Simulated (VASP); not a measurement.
## VASP 6.6.1 run: CdTe

INCAR

```
LDAU = .TRUE.
LDAUU = 8.0 0
ISYM = 3
SIGMA = 0.02
AMIX = 0.2
LASPH = .TRUE.
EDIFF = 1E-7
LWAVE = .FALSE.
IMIX = 1
NBANDS = 16
LDAUJ = 0 0
LDAUTYPE = 2
ISMEAR = -1
ENCUT = 520
LCHARG = .FALSE.
NSW = 0
LREAL = .FALSE.
PREC = Accurate
LDAUL = 2 -1
NELM = 73
LMAXMIX = 4
ISIF = 2
GGA = PE
IBRION = -1
```

KPOINTS

```
KPOINTS created by Atomic Simulation Environment
0
Gamma
6 6 6
0 0 0
```

POSCAR

```
Cd Te
 1.0000000000000000
     0.0387691453000000    3.2859247103000002    3.2859247103000002
     3.2859247103000002    0.0387691453000000    3.2859247103000002
     3.2859247103000002    3.2859247103000002    0.0387691453000000
 Cd  Te
   1   1
Cartesian
  0.0077943716922222  0.0077943716922222  0.0077943716922222
  1.6448602697827774  1.6448602697827774  1.6448602697827774
```

The recommended PBE PAW datasets give the neutral cell 18 valence electrons.

Command

```
mpirun -np 1 vasp_std
```

OSZICAR

```
N       E                     dE             d eps       ncg     rms          rms(c)
DAV:   1     0.992995167696E+02    0.99300E+02   -0.86681E+03  1048   0.976E+02
DAV:   2    -0.233529290187E+00   -0.99533E+02   -0.96614E+02  1304   0.221E+02
DAV:   3    -0.398414570091E+01   -0.37506E+01   -0.37473E+01  1312   0.485E+01
DAV:   4    -0.401591723674E+01   -0.31772E-01   -0.31770E-01  1440   0.439E+00
DAV:   5    -0.401622062502E+01   -0.30339E-03   -0.30339E-03  1312   0.339E-01
```

Standard output (part)

```
POSCAR found type information on POSCAR CdTe
 POSCAR found :  2 types and       2 ions
 LDA part: xc-table for (Slater+PW92), standard interpolation
 POSCAR, INCAR and KPOINTS ok, starting setup
 WAVECAR not read
 entering main loop
|                     _     ____    _    _    _____     _                     |
|                    | |   | |_) | | |  | | | |  __    | |                    |
|                    |_|   |  _ <  | |  | | | | |_ |   |_|                    |
|                     _    | |_) | | |__| | | |__| |    _                     |
|     internal error in CHECK_FULL_KPOINTS: KPOINTS_FULL not properly         |
|     initialised                                                             |
|     If you are not a developer, you should not encounter this problem.      |
|     Please submit a bug report.                                             |
```

VASP stopped with an error.

The run took about 10 s on one core of a shared host (Intel Xeon Platinum 8488C) and held 0.18 GiB at most.
